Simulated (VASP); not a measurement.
Level of theory: PBEsol GGA, VASP's PBE PAW potentials (set 64) (plane waves; VASP).

A VASP calculation is set up with these files.

**KPOINTS**
```
k-points along high-symmetry lines
12
Line-mode
Reciprocal
  0.000000   0.000000   0.000000 ! GAMMA
  0.000000   0.000000  -0.500000 ! T

  0.000000   0.000000  -0.500000 ! T
 -0.328125   0.328125  -0.500000 ! H_2

 -0.343750   0.328125  -0.187500 ! H_0
  0.000000   0.500000   0.500000 ! L

  0.000000   0.500000   0.500000 ! L
  0.000000   0.000000   0.000000 ! GAMMA

  0.000000   0.000000   0.000000 ! GAMMA
 -0.335938   0.335938   0.000000 ! S_0

 -0.335938   0.328125  -0.343750 ! S_2
 -0.500000   0.000000  -1.000000 ! F

 -0.500000   0.000000  -1.000000 ! F
  0.000000   0.000000   0.000000 ! GAMMA
```

**INCAR**
```
SYSTEM = Be2Hg2Se4
PREC = Accurate; ENCUT = 400; LREAL = F
LASPH = T; ICHARG = 11
EDIFF = 1E-7; NELM = 100; ALGO = Normal
LMAXMIX = 6
ISMEAR = 0; SIGMA = 0.05
GGA = PS
LWAVE = F; LCHARG = F; LORBIT = 11
```

**POSCAR**
```
Be2Hg2Se4
1
    0.0000000000     2.7838020161     2.7838020161
    2.7838020161     0.0000000000     2.7838020161
   11.4655348967    11.4655348967    -0.3303268323
Hg Se Be
2 4 2
Direct
  0.0374911781   0.0374911781   0.9718816164
  0.9870480942   0.9870480942   0.2597139293
  0.2415692200   0.2415692200   0.0688230850
  0.1932479025   0.1932479025   0.3550640730
  0.2443470036   0.2443470036   0.5667397472
  0.2948674046   0.2948674046   0.7788494466
  0.9766347726   0.9766347726   0.5175239206
  0.0247944242   0.0247944242   0.7314041819
```

POTCAR, in this order: Hg Se Be (PBE.64 set). Program: vasp_std. Read from the step before: CHGCAR.

Output

**OUTCAR**
```
 ion  position               nearest neighbor table
   1  0.037  0.037  0.972-   6 2.59   3 2.62   3 2.62   3 2.62
   2  0.987  0.987  0.260-   3 2.56   4 2.61   4 2.61   4 2.61
   3  0.242  0.242  0.069-   2 2.56   1 2.62   1 2.62   1 2.62
   4  0.193  0.193  0.355-   7 2.18   2 2.61   2 2.61   2 2.61
   5  0.244  0.244  0.567-   8 2.21   7 2.37   7 2.37   7 2.37
   6  0.295  0.295  0.779-   8 2.36   8 2.36   8 2.36   1 2.59
   7  0.977  0.977  0.518-   4 2.18   5 2.37   5 2.37   5 2.37
   8  0.025  0.025  0.731-   5 2.21   6 2.36   6 2.36   6 2.36
  LATTYP: Found a trigonal (rhomboedric) cell.
 ALAT       =    13.6209603223
 COS(alpha) =     0.9582303117
 Subroutine PRICEL returns:
 Original cell was already a primitive cell.
 Subroutine GETGRP returns: Found  6 space group operations
The static configuration has the point symmetry C_3v.
The dynamic configuration has the point symmetry C_3v.
 Subroutine INISYM returns: Found  6 space group operations
   k-points           NKPTS =     84   k-points in BZ     NKDIM =     84   number of bands    NBANDS=     31
   number of dos      NEDOS =    301   number of ions     NIONS =      8
   total plane-waves  NPLWV =  84672
   dimension x,y,z NGX =    28 NGY =   28 NGZ =  108
   dimension x,y,z NGXF=    56 NGYF=   56 NGZF=  216
   ions per type =               2   4   2
   PREC   = accura    normal or accurate (medium, high low for compatibility)
...
```

### OSZICAR
```
       N       E                     dE             d eps       ncg     rms          rms(c)
DAV:   1     0.286779317973E+03    0.28678E+03   -0.20045E+04  5208   0.119E+03
DAV:   2    -0.228770072519E+01   -0.28907E+03   -0.28205E+03  5960   0.285E+02
DAV:   3    -0.229350534363E+02   -0.20647E+02   -0.20436E+02  6460   0.752E+01
DAV:   4    -0.232964024397E+02   -0.36135E+00   -0.35755E+00  6081   0.986E+00
DAV:   5    -0.233040207293E+02   -0.76183E-02   -0.76153E-02  6575   0.122E+00
DAV:   6    -0.233041423754E+02   -0.12165E-03   -0.12163E-03  6162   0.153E-01
DAV:   7    -0.233041458499E+02   -0.34746E-05   -0.34748E-05  6583   0.225E-02
DAV:   8    -0.233041459571E+02   -0.10719E-06   -0.10709E-06  4785   0.347E-03
DAV:   9    -0.233041459627E+02   -0.55306E-08   -0.57071E-08  4528   0.827E-04
   1 F= -.23304146E+02 E0= -.23300640E+02  d E =-.701116E-02
```

File OUTCAR:
```
 val. band max:        2.8867149332   @ k =   0.0000   0.0000   0.0000

 cond. band min:       2.9235737695   @ k =   0.0000   0.0000  -0.0909



 k-point     1 :       0.0000    0.0000    0.0000
  band No.  band energies     occupation
      1     -11.4010      2.00000
      2     -10.8832      2.00000
      3     -10.8195      2.00000
      4     -10.2829      2.00000
      5      -4.8202      2.00000
      6      -4.4794      2.00000
      7      -4.4794      2.00000
      8      -4.3305      2.00000
      9      -4.3305      2.00000
     10      -4.3242      2.00000
     11      -3.9548      2.00000
     12      -3.9548      2.00000
     13      -3.8257      2.00000
     14      -3.8257      2.00000
     15      -3.7125      2.00000
     16      -1.5539      2.00000
     17      -1.2922      2.00000
     18       0.4144      2.00000
     19       0.4144      2.00000
     20       1.0241      2.00000
     21       1.0241      2.00000
     22       1.7699      2.00000
     23       2.3946      2.00000
     24       2.3947      2.00000
     25       2.8468      1.92703
     26       2.8867      1.49270
     27       2.8867      1.49257
     28       4.8512      0.00000
     29       5.0123      0.00000
     30       5.1906      0.00000
     31       6.6660      0.00000

 k-point     2 :       0.0000    0.0000   -0.0455
  band No.  band energies     occupation
      1     -11.4006      2.00000
      2     -10.8909      2.00000
      3     -10.8114      2.00000
      4     -10.2837      2.00000
      5      -4.8199      2.00000
      6      -4.4794      2.00000
      7      -4.4794      2.00000
      8      -4.3305      2.00000
      9      -4.3305      2.00000
     10      -4.3278      2.00000
     11      -3.9548      2.00000
     12      -3.9548      2.00000
     13      -3.8257      2.00000
     14      -3.8257      2.00000
     15      -3.7050      2.00000
     16      -1.6139      2.00000
     17      -1.2296      2.00000
     18       0.4145      2.00000
...
```

The density is held fixed in this step, so its total energy and stress have no physical meaning. The band edges printed in OUTCAR don't bound a gap: the 52 valence electrons fill 26 bands, and bands 26 and 27 touch at Γ, so the gap is zero at this level. The smearing leaves both partly filled there, and the printed edges count both of these states at Γ as valence states, though band 27 is a conduction band by electron count. Unless said otherwise, spin-orbit coupling is left out, though it shifts the bands of the heavy elements here.

The structure was generated: Be2Hg2Se4 was put into an ordered model structure (R3m), which need not be its known phase. It was relaxed first.
